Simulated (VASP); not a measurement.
# CdTe (F-43m) under biaxial strain in the (001) plane

Strain engineering needs slopes: what does biaxial strain in the (001) plane do to the lattice and the band edges of CdTe?

Main program and level: VASP 6.6.1; LDA; plane waves and PAW (Cd, Te), in the first sound run; inputs show where later runs differ.

## (1) The starting structure

The structure is cubic, space group F-43m (No. 216). The conventional cell has a = 6.481 Å, b = 6.481 Å, c = 6.481 Å, α = 90.00°, β = 90.00°, γ = 90.00°. Nearest to Cd lie 4 Te at 2.81 Å. Nearest to Te lie 4 Cd at 2.81 Å. Farther neighbours and most contacts between anions are not listed.

## (2) Relax the crystal, LDA

The series starts from the cell that this level prefers, so that zero strain is near zero stress.

This step took 2 runs in a row; the last is shown.

Level: LDA; plane waves and PAW (Cd, Te).

Input file INCAR:

```
SYSTEM = CdTe
PREC = Accurate
ENCUT = 450
EDIFF = 1E-07
NELM = 120
ISMEAR = 0
SIGMA = 0.02
LREAL = .FALSE.
ALGO = Normal
GGA = CA
NBANDS = 15
LASPH = .TRUE.
LORBIT = 11
LWAVE = .FALSE.
LCHARG = .FALSE.
KPAR = 16
IBRION = 2
NSW = 40
ISIF = 3
EDIFFG = -0.005
POTIM = 0.4
```

Input file POSCAR:

```
CdTe
1.0
    0.0000000000      3.2089821091      3.2089821091
    3.2089821091      0.0000000000      3.2089821091
    3.2089821091      3.2089821091      0.0000000000
Cd Te
1 1
Direct
    0.0000000000      0.0000000000      0.0000000000
    0.2500000000      0.2500000000      0.2500000000
```

Input file KPOINTS:

```
Automatic mesh
0
Gamma
8 8 8
0 0 0
```

PAW data sets: Cd and Te (LDA family, release 64).

Launch:

```sh
> mpirun -np 16 vasp_std
```

What it wrote:

```text
[banner, memory and clock lines left out]
running   16 mpi-ranks, on    1 nodes
[...]
|                                                                             |
|           W    W    AA    RRRRR   N    N  II  N    N   GGGG   !!!           |
|           W    W   A  A   R    R  NN   N  II  NN   N  G    G  !!!           |
|           W    W  A    A  R    R  N N  N  II  N N  N  G       !!!           |
|           W WW W  AAAAAA  RRRRR   N  N N  II  N  N N  G  GGG   !            |
|           WW  WW  A    A  R   R   N   NN  II  N   NN  G    G                |
|           W    W  A    A  R    R  N    N  II  N    N   GGGG   !!!           |
|                                                                             |
|     For optimal performance we recommend to set                             |
|       NCORE = 2 up to number-of-cores-per-socket                            |
|     NCORE specifies how many cores store one orbital (NPAR=cpu/NCORE).      |
|     This setting can greatly improve the performance of VASP for DFT.       |
[...]
DAV:   4    -0.629292908154E+01   -0.35194E-01   -0.35191E-01  1298   0.418E+00
[...]
DAV:  11    -0.605062394989E+01   -0.39073E-05   -0.20771E-05  1089   0.409E-02    0.319E-02
DAV:  12    -0.605062297955E+01    0.97034E-06   -0.21116E-06   998   0.121E-02    0.158E-02
DAV:  13    -0.605062291535E+01    0.64203E-07   -0.55036E-07  1017   0.340E-03
   1 F= -.60506229E+01 E0= -.60506229E+01  d E =-.605062E+01
[...]
N       E                     dE             d eps       ncg     rms          rms(c)
DAV:   1    -0.605075524936E+01   -0.13227E-03   -0.24533E-03  1038   0.600E-01    0.856E-02
DAV:   2    -0.605063910093E+01    0.11615E-03   -0.29544E-04  1003   0.256E-01    0.277E-02
DAV:   3    -0.605062797634E+01    0.11125E-04   -0.24067E-05  1017   0.491E-02    0.231E-02
DAV:   4    -0.605062611640E+01    0.18599E-05   -0.28907E-06   989   0.124E-02    0.382E-03
DAV:   5    -0.605062602084E+01    0.95560E-07   -0.28256E-07   946   0.684E-03
   2 F= -.60506260E+01 E0= -.60506260E+01  d E =-.310550E-05
 trial-energy change:   -0.000003  1 .order   -0.000004   -0.000013    0.000004
 step:   0.6571(harm=  0.7447)  dis= 0.00000  next Energy=    -6.050627 (dE=-0.391E-05)
 reached required accuracy - stopping structural energy minimisation
```

Wall time 7.8 s (16 MPI ranks of Intel Xeon Platinum 8259CL at 2.50GHz (Skylake/Cascade Lake), shared host); peak memory 3 GiB; 84 s of CPU time.

Lines that name or quote the potential files are left out of all logs, and their timing lines are given in words.

OUTCAR, selected parts (step 2):

```text
  Total        0.0051086      0.0051086      0.0051086      0.0000000     -0.0000000     -0.0000000
  in kB        0.1239534      0.1239534      0.1239534      0.0000000     -0.0000000     -0.0000000
  external PRESSURE =       0.1239534 kB  Pullay stress =       0.0000000 kB

 POSITION                                       TOTAL-FORCE (eV/Angst)
 -----------------------------------------------------------------------------------
      0.00000      0.00000      0.00000         0.000000     -0.000000     -0.000000
      1.60403      1.60403      1.60403        -0.000000      0.000000      0.000000
 -----------------------------------------------------------------------------------
    total drift:                                0.000000      0.000000      0.000000

  FREE ENERGIE OF THE ION-ELECTRON SYSTEM (eV)
  ---------------------------------------------------
  free  energy   TOTEN  =        -6.0506260208 eV

  energy  without entropy=       -6.0506260208  energy(sigma->0) =       -6.05062602

 reached required accuracy - stopping structural energy minimisation

[... 3 further parts left out ...]
[key lines of the parts left out:]
E-fermi :   2.5537
```

This run gave:

| Quantity | Value |
| --- | --- |
| energy(sigma→0) of the program | -6.0506 eV |
| stress, compression positive | xx, yy, zz 0.01, 0.01, 0.01 GPa |
| volume | 66.032 Å³ |
| ionic steps | 2 |

## (3) Strain along the normal, LDA

One member in full: the plane is strained by 0.5 %, and the strain along the normal is moved by secant steps until the normal stress is under 0.012 GPa or five steps are spent; the atoms relax at each step.

This step took 2 runs, each at a new trial strain with the atoms of the one before; the last is shown.

Level: LDA; plane waves and PAW (Cd, Te); cell typed or built by script.

Changes to INCAR since step 2:

```diff
@@ -15,7 +15,7 @@
 LCHARG = .FALSE.
-KPAR = 16
-IBRION = 2
-NSW = 40
-ISIF = 3
-EDIFFG = -0.005
-POTIM = 0.4
+KPAR = 4
+IBRION = 1
+NSW = 25
+ISIF = 2
+EDIFFG = -0.004
+POTIM = 0.3
```

Input file POSCAR:

```
CdTe
1.0
    0.0000000000      3.2240995880      3.1858363420
    3.2240995880      0.0000000000      3.1858363420
    3.2240995880      3.2240995880      0.0000000000
Cd Te
1 1
Direct
    0.0000000000      0.0000000000      0.0000000000
    0.2500000000      0.2500000000      0.2500000000
```

KPOINTS is that of step 2.

Launch:

```sh
> mpirun -np 4 vasp_std
```

What it wrote:

```text
[banner, memory and clock lines left out]
running    4 mpi-ranks, on    1 nodes
[...]
LDA part: xc-table for (Slater(with rela. corr.)+CA(PZ))
 , standard interpolation
 POSCAR, INCAR and KPOINTS ok, starting setup
[...]
entering main loop
       N       E                     dE             d eps       ncg     rms          rms(c)
DAV:   1     0.945847765971E+02    0.94585E+02   -0.77663E+03  1794   0.930E+02
DAV:   2    -0.281047407632E+01   -0.97395E+02   -0.93469E+02  2092   0.241E+02
DAV:   3    -0.625966668601E+01   -0.34492E+01   -0.34434E+01  2148   0.476E+01
DAV:   4    -0.629259790165E+01   -0.32931E-01   -0.32929E-01  2655   0.407E+00
[...]
DAV:  11    -0.605027044644E+01   -0.38924E-05   -0.20852E-05  2263   0.410E-02    0.317E-02
DAV:  12    -0.605026949224E+01    0.95420E-06   -0.20721E-06  2053   0.122E-02    0.158E-02
DAV:  13    -0.605026942614E+01    0.66105E-07   -0.54831E-07  2218   0.340E-03
   1 F= -.60502694E+01 E0= -.60502694E+01  d E =-.605027E+01
 BRION: g(F)=  0.357E-47 g(S)=  0.000E+00
 reached required accuracy - stopping structural energy minimisation
```

Wall time 13 s (4 MPI ranks); peak memory 0.69 GiB; 36 s of CPU time.

From OUTCAR (step 3):

```text
  Total       -0.0871656     -0.0871656      0.0019414      0.0000000      0.0000000      0.0000000
  in kB       -2.1085580     -2.1085580      0.0469640      0.0000000      0.0000000      0.0000000
  external PRESSURE =      -1.3900507 kB  Pullay stress =       0.0000000 kB

 POSITION                                       TOTAL-FORCE (eV/Angst)
 -----------------------------------------------------------------------------------
      0.00000      0.00000      0.00000         0.000000      0.000000      0.000000
      1.61205      1.61205      1.59292        -0.000000     -0.000000      0.000000
 -----------------------------------------------------------------------------------
    total drift:                                0.000000      0.000000      0.000000

  FREE ENERGIE OF THE ION-ELECTRON SYSTEM (eV)
  ---------------------------------------------------
  free  energy   TOTEN  =        -6.0502694261 eV

  energy  without entropy=       -6.0502694261  energy(sigma->0) =       -6.05026943

[... 1 part as in an earlier step ...]

[... 3 further parts left out ...]
[key lines of the parts left out:]
E-fermi :   2.5507
```

Read from the output:

```
energy(sigma→0) of the program : -6.0503 eV
stress, compression positive   : xx, yy, zz -0.21, -0.21, 0.00 GPa
ionic steps                    : 1
```

## (4) Band edges, HSE06

Short lines in KPOINTS_OPT sample the zone centre along and across the axis, for masses, and the other valleys.

Level: HSE06; plane waves and PAW (Cd, Te); cell typed or built by script.

Input file INCAR:

```
SYSTEM = CdTe
PREC = Accurate
ENCUT = 450
EDIFF = 1E-06
NELM = 100
ISMEAR = 0
SIGMA = 0.02
LREAL = .FALSE.
ALGO = Normal
LHFCALC = .TRUE.
AEXX = 0.25
GGA = PE
HFSCREEN = 0.2
LASPH = .TRUE.
NBANDS = 14
PRECFOCK = Fast
LWAVE = .FALSE.
LCHARG = .FALSE.
KPAR = 4
```

POSCAR is that of step 3.

Input file KPOINTS:

```
Automatic mesh
0
Gamma
4 4 4
0 0 0
```

Input file KPOINTS_OPT:

```
Line mode
6
Line-mode
Reciprocal
  0.00000000   0.00000000   0.00000000
  0.02535208   0.02535208   0.00000000

  0.00000000   0.00000000   0.00000000
 -0.00000000  -0.02565657  -0.02565657

  0.31000000   0.31000000   0.00000000
  0.50000000   0.50000000   0.00000000

  0.00000000   0.31000000   0.31000000
  0.00000000   0.50000000   0.50000000

  0.45000000   0.45000000   0.45000000
  0.50000000   0.50000000   0.50000000

  0.45000000   0.00000000   0.00000000
  0.50000000   0.00000000   0.00000000

  0.42500000   0.42500000   0.00000000
  0.42500000   0.45065657   0.02565657

  0.50000000   0.50000000   0.50000000
  0.48185807   0.51814193   0.50000000
```

Launch:

```sh
> mpirun -np 4 vasp_std
```

What it wrote:

```text
[banner, memory and clock lines left out]
running    4 mpi-ranks, on    1 nodes
[...]
|                                                                             |
|               ----> ADVICE to this user running VASP <----                  |
|                                                                             |
|     You enforced a specific xc type in the INCAR file but a different       |
|     [... a line on the potential file left out ...]
|     I HOPE YOU KNOW WHAT YOU ARE DOING!                                     |
|                                                                             |

 LDA part: xc-table for (Slater+PW92), standard interpolation
 found WAVECAR, reading the header
 POSCAR, INCAR and KPOINTS ok, starting setup
[...]
reading WAVECAR
 the WAVECAR file was read successfully
 initial charge from wavefunction
 entering main loop
       N       E                     dE             d eps       ncg     rms          rms(c)
DAV:   1    -0.600068533520E+01   -0.60007E+01   -0.18839E+00   364   0.139E+01    0.104E+01
DAV:   2    -0.599655990615E+01    0.41254E-02   -0.11162E-01   382   0.470E+00    0.682E+00
DAV:   3    -0.599236373121E+01    0.41962E-02   -0.16233E-02   424   0.168E+00    0.422E+00
DAV:   4    -0.599167130667E+01    0.69242E-03   -0.17524E-03   400   0.413E-01    0.253E+00
DAV:   5    -0.599150488076E+01    0.16643E-03   -0.29340E-04   388   0.131E-01    0.153E+00
DAV:   6    -0.599147983135E+01    0.25049E-04   -0.64341E-05   394   0.599E-02    0.926E-01
DAV:   7    -0.599147520669E+01    0.46247E-05   -0.81989E-06   388   0.243E-02    0.555E-01
DAV:   8    -0.599147539847E+01   -0.19178E-06   -0.22863E-06   358   0.134E-02
   1 F= -.59914754E+01 E0= -.59914754E+01  d E =-.288041E-14
 Start KPOINTS_OPT (optional k-point list driver)
k-point batch [1-13\48]
       N       E                     dE             ncg
DAV:   1     0.712455568013E+03   -0.23338E+03      364
DAV:   2    -0.950679802175E+03   -0.16631E+04      388
DAV:   3    -0.106581385754E+04   -0.11513E+03      412
DAV:   4    -0.106866851223E+04   -0.28547E+01      528
DAV:   5    -0.106868467799E+04   -0.16166E-01      382
DAV:   6    -0.106868483162E+04   -0.15364E-03      486
DAV:   7    -0.106868483324E+04   -0.16193E-05      276
DAV:   8    -0.106868483329E+04   -0.46286E-07      278
[...]
k-point batch [40-48\48]
       N       E                     dE             ncg
DAV:   1     0.237788416134E+04   -0.40184E+04      252
DAV:   2     0.127405396303E+04   -0.11038E+04      270
DAV:   3     0.121256031698E+04   -0.61494E+02      330
DAV:   4     0.121152763170E+04   -0.10327E+01      378
DAV:   5     0.121152115833E+04   -0.64734E-02      306
DAV:   6     0.121152111789E+04   -0.40435E-04      366
DAV:   7     0.121152111744E+04   -0.45229E-06      204
```

Wall time 5.7 min (4 MPI ranks); peak memory 1.2 GiB.

OUTCAR, selected parts (step 4):

```text
  LATTYP: Found a body centered tetragonal cell.
 ALAT       =     4.5595653638
 C/A-ratio  =     1.3974298372

 Subroutine GETGRP returns: Found  8 space group operations
 (whereof  8 operations were pure point group operations)

The static configuration has the point symmetry D_2d.

 Found     13 irreducible k-points:

   k-points           NKPTS =     13   k-points in BZ     NKDIM =     64   number of bands    NBANDS=     14

   dimension x,y,z NGX =    32 NGY =   32 NGZ =   32
   dimension x,y,z NGXF=    64 NGYF=   64 NGZF=   64

   ENCUT  =  450.0 eV  33.07 Ry    5.75 a.u.   7.84  7.84  7.89*2*pi/ulx,y,z

   NELECT =      18.0000    total number of electrons

  exchange ACFDT corr.  =         0.00000000  see jH, gK, PRB 81, 115126

 E-fermi :   2.3095

 k-point     1 :       0.0000    0.0000    0.0000
  band No.  band energies     occupation
    ...
      5      -7.2430      2.00000
      6      -7.2415      2.00000
      7       2.1687      2.00000
      8       2.1687      2.00000
      9       2.2099      2.00000
     10       3.8532      0.00000
     11       7.6579      0.00000
     12       7.6583      0.00000
     13       7.6583      0.00000
     14      10.7728      0.00000

 k-point     2 :       0.2500    0.0000    0.0000
  band No.  band energies     occupation
    ...
      5      -7.2428      2.00000
      6      -7.2424      2.00000
      7      -0.7533      2.00000
      8       1.6810      2.00000
      9       1.7287      2.00000
     10       5.0597      0.00000
     11       8.2330      0.00000
     12       8.2640      0.00000
     13       8.5273      0.00000
     14      11.4520      0.00000

 POSITION                                       TOTAL-FORCE (eV/Angst)
 -----------------------------------------------------------------------------------
      0.00000      0.00000      0.00000        -0.000000     -0.000000     -0.000000
      1.61205      1.61205      1.59292         0.000000      0.000000      0.000000
 -----------------------------------------------------------------------------------
    total drift:                               -0.000001     -0.000001     -0.000009

  FREE ENERGIE OF THE ION-ELECTRON SYSTEM (eV)
  ---------------------------------------------------
  free  energy   TOTEN  =        -5.9914753985 eV

  energy  without entropy=       -5.9914753985  energy(sigma->0) =       -5.99147540

[... 1 part as in an earlier step ...]

[... 7 further parts left out ...]
```

Numbers from this step:

| Property | Result |
| --- | --- |
| energy(sigma→0) of the program | -5.9915 eV |

[end of part 1 of 2]

[Lines on the potential files, build, host, timing and source positions are cut from VASP's logs without a mark.]

[Logs are printed without paths, hosts, clocks, repeated set-up lines and the standing remarks that a program may print on its own settings, such as how far it seeks lower states.]

[Hosts, paths, dates, database ids (printed as entryN), source tags and the programs' standing remarks are cut or masked in the printed files.]

[In band tables of VASP the shares of atoms and orbitals are scaled to a sum of 1 inside the atoms' spheres.]
